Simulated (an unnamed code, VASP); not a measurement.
# Cu (Cu(321) slab): VASP beside the unnamed code, part 2 of 2

One calculation is typed for both programs; each brings its own data sets. How far apart do they land? Of the first pair: The structure shown is the start of the unnamed-code relaxation below; VASP solves that cell, so the two are compared at the walk's first step.

VASP 6.6.1 and the unnamed code.

So far: Starting point; the unnamed code: relaxation, PBE.

### 3. VASP: single point, PBE, start cell, pair 1

Level of this step: PBE; plane waves and PAW (Cu) (VASP).

The same cell, functional, mesh and smearing now go to VASP, with its own data sets.

Lines of VASP's logs that name or quote its potential files are left out.

File INCAR:

```
SYSTEM = Cu
PREC = Accurate
ENCUT = 520
EDIFF = 1E-06
NELM = 120
ISMEAR = -1
SIGMA = 0.1
LREAL = .FALSE.
ALGO = Normal
GGA = PE
NBANDS = 168
LASPH = .TRUE.
LORBIT = 11
LWAVE = .FALSE.
LCHARG = .FALSE.
ISIF = 2
GGA_COMPAT = .FALSE.
KPAR = 4
```

File POSCAR:

```
Cu
1.0
    4.4519500000      0.0000000000      0.0000000000
   -1.4839800000      5.5525500000      0.0000000000
    0.0000000000      0.0000000000     27.1436800000
Cu
26
Direct
    0.2857126741      0.3571332091      0.2763110971
    0.7142861928      0.1428532837      0.2942010811
    0.1428529628      0.9285598509      0.3121002753
    0.5714264814      0.7142799255      0.3299902593
    0.0000000000      0.5000000000      0.3478894535
    0.4285667700      0.2857065673      0.3657794374
    0.8571459042      0.0714266418      0.3836804737
    0.2857126741      0.8571332091      0.4015815100
    0.7142861928      0.6428532837      0.4194714939
    0.1428597114      0.4285733582      0.4373706882
    0.5714264814      0.2142799255      0.4552606721
    0.0000000000      0.0000000000      0.4731598663
    0.4285667700      0.7857065673      0.4910498503
    0.8571459042      0.5714266418      0.5089508865
    0.2857126741      0.3571332091      0.5268408705
    0.7142861928      0.1428532837      0.5447400648
    0.1428529628      0.9285598509      0.5626300487
    0.5714264814      0.7142799255      0.5805292429
    0.0000000000      0.5000000000      0.5984192269
    0.4285667700      0.2857065673      0.6163202631
    0.8571459042      0.0714266418      0.6342212994
    0.2857126741      0.8571332091      0.6521112834
    0.7142861928      0.6428532837      0.6700104776
    0.1428597114      0.4285733582      0.6879004616
    0.5714264814      0.2142799255      0.7057996558
    0.0000000000      0.0000000000      0.7236896397
```

File KPOINTS:

```
Automatic mesh
0
Gamma
6 4 1
0 0 0
```

The projector-augmented-wave data sets are Cu (PBE family, release 64).

Launch:

```console
$ mpirun -np 4 vasp_std
```

Numbers of over 12 decimals in the logs are rounded to 6 here.

The program printed:

```text
[banner, memory and clock lines left out]
running    4 mpi-ranks, on    1 nodes
 distrk:  each k-point on    1 cores,    4 groups
 distr:  one band on    1 cores,    1 groups

 POSCAR found type information on POSCAR Cu
 POSCAR found :  1 types and      26 ions
|                                                                             |
|               ----> ADVICE to this user running VASP <----                  |
|                                                                             |
|     You have a (more or less) 'large supercell' and for larger cells it     |
|     might be more efficient to use real-space projection operators.         |
|     Therefore, try LREAL= Auto in the INCAR file.                           |
|     Mind: For very accurate calculation, you might also keep the            |
|     reciprocal projection scheme (i.e. LREAL=.FALSE.).                      |
|                                                                             |

 LDA part: xc-table for (Slater+PW92), standard interpolation
 POSCAR, INCAR and KPOINTS ok, starting setup
 FFT: planning ... GRIDC
 FFT: planning ... GRID_SOFT
 FFT: planning ... GRID
 WAVECAR not read
 entering main loop
       N       E                     dE             d eps       ncg     rms          rms(c)
DAV:   1     0.286347220929E+04    0.28635E+04   -0.12296E+05  4704   0.237E+03
DAV:   2     0.347678283724E+03   -0.25158E+04   -0.24425E+04  4704   0.517E+02
DAV:   3    -0.846553237168E+02   -0.43233E+03   -0.40069E+03  4704   0.250E+02
DAV:   4    -0.112660516852E+03   -0.28005E+02   -0.26761E+02  5120   0.865E+01
DAV:   5    -0.113487621993E+03   -0.82711E+00   -0.82061E+00  5424   0.135E+01    0.374E+01
DAV:   6    -0.101532895581E+03    0.11955E+02   -0.26353E+02  5136   0.132E+02    0.200E+01
DAV:   7    -0.921500553234E+02    0.93828E+01   -0.46641E+01  5440   0.724E+01    0.491E+00
DAV:   8    -0.922856318832E+02   -0.13558E+00   -0.78229E+00  5584   0.468E+01    0.231E+00
DAV:   9    -0.923322726245E+02   -0.46641E-01   -0.24805E+00  5712   0.174E+01    0.313E+00
DAV:  10    -0.922886134729E+02    0.43659E-01   -0.70835E-01  5176   0.156E+01    0.250E+00
DAV:  11    -0.921679645499E+02    0.12065E+00   -0.36105E-01  5528   0.946E+00    0.286E-01
DAV:  12    -0.921812779636E+02   -0.13313E-01   -0.15624E-01  5664   0.324E+00    0.480E-01
DAV:  13    -0.921784109935E+02    0.28670E-02   -0.18031E-02  5120   0.168E+00    0.313E-01
DAV:  14    -0.921754099386E+02    0.30011E-02   -0.16306E-02  5424   0.122E+00    0.143E-01
[...]
DAV:  25    -0.921753893196E+02   -0.34500E-04   -0.98041E-06  5008   0.234E-02    0.787E-03
DAV:  26    -0.921754035402E+02   -0.14221E-04   -0.38478E-06  3912   0.163E-02    0.202E-03
DAV:  27    -0.921754235185E+02   -0.19978E-04   -0.10937E-06  2992   0.110E-02    0.131E-03
DAV:  28    -0.921754385096E+02   -0.14991E-04   -0.99628E-07  3016   0.891E-03    0.212E-03
DAV:  29    -0.921754462593E+02   -0.77496E-05   -0.55634E-07  2952   0.702E-03    0.163E-03
DAV:  30    -0.921754507046E+02   -0.44454E-05   -0.34158E-07  2960   0.519E-03    0.545E-04
DAV:  31    -0.921754521828E+02   -0.14782E-05   -0.12630E-07  2912   0.301E-03    0.385E-04
DAV:  32    -0.921754528233E+02   -0.64046E-06   -0.63878E-08  2864   0.207E-03
   1 F= -.92175453E+02 E0= -.92040376E+02  d E =-.270155E+00
```

Hardware: 4 MPI ranks of Intel Xeon 6975P-C (Granite Rapids), shared host.

OUTCAR, selected parts (step 3):

```text
ion  position               nearest neighbor table
   1  0.286  0.357  0.276-   6 2.57   4 2.57   5 2.57   2 2.57   2 2.57   3 2.57
   2  0.714  0.143  0.294-   6 2.57   1 2.57   1 2.57   4 2.57   3 2.57   5 2.57   3 2.57   7 2.57

  LATTYP: Found a simple monoclinic cell.
 ALAT       =     4.4519500000
 B/A-ratio  =     6.0970316378
 C/A-ratio  =     1.2909926928
 COS(beta)  =    -0.2581986610

 Subroutine GETGRP returns: Found  2 space group operations
 (whereof  1 operations were pure point group operations)

The static configuration has the point symmetry C_1 .
 The point group associated with its full space group is S_2 .

 Found     14 irreducible k-points:

   k-points           NKPTS =     14   k-points in BZ     NKDIM =     14   number of bands    NBANDS=    168

   dimension x,y,z NGX =    36 NGY =   48 NGZ =  210
   dimension x,y,z NGXF=    72 NGYF=   96 NGZF=  420

   ENCUT  =  520.0 eV  38.22 Ry    6.18 a.u.   8.28 10.69 50.47*2*pi/ulx,y,z

   NELECT =     286.0000    total number of electrons

 k-points in reciprocal lattice and weights: Automatic mesh
   0.00000000  0.00000000  0.00000000       0.042
   0.16666667  0.00000000  0.00000000       0.083
   0.33333333  0.00000000  0.00000000       0.083
   0.50000000 -0.00000000  0.00000000       0.042
   0.00000000  0.25000000  0.00000000       0.083
   0.16666667  0.25000000  0.00000000       0.083
   0.33333333  0.25000000  0.00000000       0.083
   0.50000000  0.25000000  0.00000000       0.083
  -0.33333333  0.25000000  0.00000000       0.083
[...]
0.33333333  0.50000000  0.00000000       0.083
   0.50000000  0.50000000  0.00000000       0.042

 average (electrostatic) potential at core
       1 -69.5020       2 -69.7146       3 -69.8321       4 -69.9413       5 -70.0357
       6 -70.1132       7 -70.1148       8 -70.1283       9 -70.1357      10 -70.1415
      11 -70.1310      12 -70.1390      13 -70.1413      14 -70.1415      15 -70.1395
      16 -70.1318      17 -70.1426      18 -70.1372      19 -70.1301      20 -70.1168
      21 -70.1156      22 -70.0384      23 -69.9443      24 -69.8354      25 -69.7181
      26 -69.5056

 E-fermi :   1.1451

 k-point     1 :       0.0000    0.0000    0.0000
  band No.  band energies     occupation
    ...
    137       0.1848      1.99986
    138       0.4151      1.99865
    139       0.6189      1.98968
    140       0.7413      1.96536
    141       1.2512      0.51427
    142       1.2619      0.47425
    143       1.8219      0.00230
    144       2.2843      0.00002
    145       2.3160      0.00002
    146       2.4984      0.00000
    ...

 k-point     2 :       0.1667    0.0000    0.0000
  band No.  band energies     occupation
    ...
    139       0.5860      1.99256
    140       0.6684      1.98313
    141       0.7984      1.93947
    142       0.8737      1.87565
    143       1.0752      1.33593
    144       1.3014      0.34643
    145       1.7488      0.00477
    146       1.8220      0.00230
    147       2.1875      0.00006
    148       2.2678      0.00003
    ...

 k-point     3 :       0.3333    0.0000    0.0000
  band No.  band energies     occupation
    ...
    141       0.5373      1.99543
    142       0.6843      1.98026
    143       0.7868      1.94592
    144       1.1258      1.09606
    145       1.1839      0.80858
    146       1.2921      0.37381
    147       1.5292      0.04204
    148       1.6412      0.01391
    149       2.0168      0.00033
    150       2.2673      0.00003
    ...

  Total       -5.7451749     -6.4366181     -3.4843789      0.7507981     -0.4046277      0.1880879
  in kB      -13.7183651    -15.3693975     -8.3200220      1.7927605     -0.9661727      0.4491176
  external PRESSURE =     -12.4692615 kB  Pullay stress =       0.0000000 kB

  energy-cutoff  :      520.00
  volume of cell :      670.98
      direct lattice vectors                 reciprocal lattice vectors
     4.451950000  0.000000000  0.000000000     0.224620672  0.060032343  0.000000000
    -1.483980000  5.552550000  0.000000000     0.000000000  0.180097433  0.000000000
     0.000000000  0.000000000 27.143680000     0.000000000  0.000000000  0.036840988

 POSITION                                       TOTAL-FORCE (eV/Angst)
 -----------------------------------------------------------------------------------
      0.74200      1.98300      7.50010        -0.010115     -0.133387      0.632964
      2.96798      0.79320      7.98570        -0.016314      0.051713      0.217123
     -0.74199      5.15588      8.47155         0.029818      0.056769     -0.048049
      1.48399      3.96608      8.95715        -0.004502     -0.004135     -0.182656
     -0.74199      2.77628      9.44300        -0.008560      0.112758     -0.335170
      1.48397      1.58640      9.92860         0.020433      0.077703     -0.224010
      3.70998      0.39660     10.41450        -0.025923     -0.031509     -0.027972
      0.00001      4.75928     10.90040        -0.024553     -0.032888      0.006242
      2.22599      3.56948     11.38600         0.014370     -0.030057      0.001326
      0.00001      2.37968     11.87185         0.005716     -0.004789     -0.016958
      2.22598      1.18980     12.35745        -0.004619     -0.018085     -0.020714
      0.00000      0.00000     12.84330         0.000427     -0.021770      0.003114
      0.74198      4.36268     13.32890        -0.007226     -0.005805     -0.007541
      2.96799      3.17287     13.81480         0.007226      0.005805      0.007541
      0.74200      1.98300     14.30040        -0.000427      0.021770     -0.003114
      2.96798      0.79320     14.78625         0.004619      0.018085      0.020714
     -0.74199      5.15588     15.27185        -0.005716      0.004789      0.016958
      1.48399      3.96608     15.75770        -0.014370      0.030057     -0.001326
     -0.74199      2.77628     16.24330         0.024553      0.032888     -0.006242
      1.48397      1.58640     16.72920         0.025923      0.031509      0.027972
      3.70998      0.39660     17.21510        -0.020433     -0.077703      0.224010
      0.00001      4.75928     17.70070         0.008560     -0.112758      0.335170
      2.22599      3.56948     18.18655         0.004502      0.004135      0.182656
      0.00001      2.37968     18.67215        -0.029818     -0.056769      0.048049
      2.22598      1.18980     19.15800         0.016314     -0.051713     -0.217123
      0.00000      0.00000     19.64360         0.010115      0.133387     -0.632964
 -----------------------------------------------------------------------------------
    total drift:                               -0.000130     -0.000846     -0.118185

  FREE ENERGIE OF THE ION-ELECTRON SYSTEM (eV)
  ---------------------------------------------------
  free  energy   TOTEN  =       -92.1754528233 eV

  energy  without entropy=      -91.9052983083  energy(sigma->0) =      -92.04037557

 total charge
# of ion       s       p       d       tot
------------------------------------------
    1        0.436   0.176   9.242   9.854
    2        0.441   0.249   9.204   9.894
    3        0.437   0.284   9.188   9.909
    4        0.442   0.317   9.176   9.936
    5        0.440   0.343   9.173   9.956
    6        0.438   0.364   9.176   9.978
    7        0.440   0.363   9.178   9.981
    8        0.440   0.367   9.175   9.982
    9        0.441   0.369   9.173   9.983
   10        0.441   0.370   9.172   9.983
   11        0.441   0.370   9.174   9.984
   12        0.442   0.370   9.172   9.984
   13        0.441   0.372   9.170   9.984
   14        0.441   0.372   9.170   9.984
   15        0.442   0.370   9.172   9.984
   16        0.441   0.370   9.174   9.984
   17        0.441   0.370   9.172   9.983
   18        0.441   0.369   9.173   9.983
   19        0.440   0.367   9.175   9.982
   20        0.440   0.363   9.178   9.981
   21        0.438   0.364   9.176   9.978
   22        0.440   0.343   9.173   9.956
   23        0.442   0.317   9.176   9.936
   24        0.437   0.284   9.188   9.909
   25        0.441   0.249   9.204   9.894
   26        0.436   0.176   9.242   9.854
--------------------------------------------------
tot         11.440   8.630 238.747 258.817

[... 3 further parts left out ...]
```

### 4. Side by side

Known differences besides the potentials themselves: the data sets hold 494 valence electrons in the unnamed code (on its default PAW (the set named soft_2) files) and 286 in VASP; the cutoff is 420 eV in the unnamed code and 520 eV in VASP. Total energies have different zeros and are not compared.

Forces on 7 of the 26 atoms, those with the largest forces and the largest differences (eV/Å; atoms numbered as in POSCAR):

```
atom        unnamed x, y, z           VASP x, y, z
 Cu1  -0.011, -0.145, 0.663  -0.010, -0.133, 0.633
 Cu2   -0.016, 0.048, 0.241   -0.016, 0.052, 0.217
 Cu5  -0.007, 0.115, -0.333  -0.009, 0.113, -0.335
Cu21  -0.022, -0.081, 0.222  -0.020, -0.078, 0.224
Cu22   0.007, -0.115, 0.333   0.009, -0.113, 0.335
Cu25  0.016, -0.048, -0.241  0.016, -0.052, -0.217
Cu26   0.011, 0.145, -0.663   0.010, 0.133, -0.633
```

The forces differ by 7.3 meV/Å r.m.s., which is 5.5 % of the r.m.s. force of 0.134 eV/Å (both taken over all components). Where the cell holds vacuum, a pressure given here is an average over it and none of the material.

### 5. The unnamed code: relaxation, PBE

This run makes the geometry at which the two programs are then compared.

The structure compared here is the end of the unnamed-code relaxation.

This is the run of step 2 again, met here at its other cell.

### 6. VASP: single point, PBE, relaxed atoms in a fixed cell, pair 2

The same cell, functional, mesh and smearing now go to VASP, with its own data sets.

INCAR is that of step 3.

File POSCAR:

```
Cu
1.0
    4.4519500000      0.0000000000      0.0000000000
   -1.4839800000      5.5525500000      0.0000000000
    0.0000000000      0.0000000000     27.1436800000
Cu
26
Direct
    0.2794300000      0.3510100000      0.2825200000
    0.7109900000      0.1455150000      0.2974600000
    0.1411250000      0.9302700000      0.3128500000
    0.5689600000      0.7185600000      0.3291100000
    0.9947500000      0.5098750000      0.3466700000
    0.4295600000      0.2916650000      0.3669800000
    0.8569700000      0.0731000000      0.3843700000
    0.2849750000      0.8575100000      0.4018500000
    0.7140500000      0.6442600000      0.4196600000
    0.1408350000      0.4299000000      0.4373100000
    0.5702750000      0.2143900000      0.4554200000
    0.9998550000      0.9997850000      0.4733200000
    0.4282800000      0.7855050000      0.4910200000
    0.8574400000      0.5716350000      0.5089800000
    0.2858650000      0.3573550000      0.5266800000
    0.7154450000      0.1427500000      0.5445800000
    0.1448850000      0.9272400000      0.5626900000
    0.5716700000      0.7128800000      0.5803400000
    0.0007450000      0.4996300000      0.5981500000
    0.4287500000      0.2840400000      0.6156300000
    0.8561600000      0.0654750000      0.6330200000
    0.2909700000      0.8472650000      0.6533300000
    0.7167600000      0.6385800000      0.6708900000
    0.1445950000      0.4268700000      0.6871500000
    0.5747300000      0.2116250000      0.7025400000
    0.0062900000      0.0061300000      0.7174800000
```

KPOINTS is that of step 3.

Launch:

```console
$ mpirun -np 4 vasp_std
```

The program printed:

```text
[banner, memory and clock lines left out]
running    4 mpi-ranks, on    1 nodes
[...]
[... a notice as in an earlier step ...]

 LDA part: xc-table for (Slater+PW92), standard interpolation
 POSCAR, INCAR and KPOINTS ok, starting setup
[...]
entering main loop
       N       E                     dE             d eps       ncg     rms          rms(c)
DAV:   1     0.286974951528E+04    0.28697E+04   -0.12314E+05  4704   0.237E+03
DAV:   2     0.349304043606E+03   -0.25204E+04   -0.24462E+04  4704   0.517E+02
DAV:   3    -0.845317709068E+02   -0.43384E+03   -0.40240E+03  4712   0.250E+02
DAV:   4    -0.112991859444E+03   -0.28460E+02   -0.27203E+02  5128   0.871E+01
[...]
DAV:  30    -0.923217916377E+02   -0.34191E-05   -0.17331E-07  2872   0.355E-03    0.674E-04
DAV:  31    -0.923217951216E+02   -0.34839E-05   -0.26267E-07  2928   0.348E-03    0.511E-04
DAV:  32    -0.923217955899E+02   -0.46824E-06   -0.57900E-08  2944   0.191E-03
   1 F= -.92321796E+02 E0= -.92189712E+02  d E =-.264167E+00
```

OUTCAR, selected parts (step 6):

```text
  Total       -3.3739908     -3.4621323      0.7326370      0.5081587     -0.0289285     -0.0060323
  in kB       -8.0564367     -8.2669015      1.7493954      1.2133847     -0.0690756     -0.0144040
  external PRESSURE =      -4.8579809 kB  Pullay stress =       0.0000000 kB

 POSITION                                       TOTAL-FORCE (eV/Angst)
 -----------------------------------------------------------------------------------
      0.72312      1.94900      7.66863        -0.000438      0.011372     -0.023606
      2.94935      0.80798      8.07416         0.001098      0.002571     -0.024631
     -0.75222      5.16537      8.49190        -0.000132     -0.007748     -0.017215
      1.46665      3.98984      8.93326         0.005403     -0.000401     -0.007907
      3.67193      2.83111      9.40990         0.000913     -0.005127     -0.003401
      1.47955      1.61948      9.96119        -0.004823     -0.003135     -0.008742
      3.70671      0.40589     10.43322        -0.002588      0.001669     -0.004455
     -0.00383      4.76137     10.90769        -0.001401      0.001946     -0.003520
      2.22285      3.57729     11.39112        -0.000249      0.000261      0.000315
     -0.01097      2.38704     11.87020         0.000110     -0.000525     -0.000371
      2.22069      1.19041     12.36177        -0.000206      0.000689      0.003521
      2.96764      5.55136     12.84765         0.000545      0.000763      0.000575
      0.74101      4.36156     13.32809         0.000781      0.000346      0.000238
      2.96899      3.17403     13.81559        -0.000781     -0.000346     -0.000238
[...]
-----------------------------------------------------------------------------------
    total drift:                               -0.000028      0.000048      0.000389

  FREE ENERGIE OF THE ION-ELECTRON SYSTEM (eV)
  ---------------------------------------------------
  free  energy   TOTEN  =       -92.3217955899 eV

  energy  without entropy=      -92.0576290269  energy(sigma->0) =      -92.18971231

[... 2 parts as in an earlier step ...]

[... 1 further part left out ...]
[key lines of the parts left out:]
E-fermi :   1.1142
```

### 7. Differences

What differs besides the data sets and the points named for the pairs above, as far as they apply: the data sets hold 494 valence electrons in the unnamed code (on its default PAW (the set named soft_2) files) and 286 in VASP. Total energies have different zeros and are not compared.

The largest component of a force difference here is 34 meV/Å. Where the cell holds vacuum, a pressure given here is an average over it and none of the material.

### 8. Outcome

| Item | Value |
| --- | --- |
| r.m.s. force difference (single point, PBE, start cell, pair 1) | 7.3 meV/Å |
| r.m.s. force difference (single point, PBE, relaxed atoms in a fixed cell, pair 2) | 7.7 meV/Å |

In words: The r.m.s. force difference is 7.7 meV/Å (single point, PBE, relaxed atoms in a fixed cell, pair 2), within the 12 meV/Å picked in this series as the mark of a large difference. The data sets hold unlike numbers of valence electrons (494 in the unnamed code and 286 in VASP), so part of the differences may come from the potentials. How closely two codes agree says nothing of how well the functional describes the real material.

[Lines on the potential files, build, host, timing and source positions are cut from VASP's logs without a mark.]

[Logs are printed without paths, hosts, clocks, repeated set-up lines and the standing remarks that a program may print on its own settings, such as how far it seeks lower states.]

[Hosts, paths, dates, database ids (printed as entryN), source tags and the programs' standing remarks are cut or masked in the printed files.]

[VASP runs that did not converge can be left out without a line of their own.]
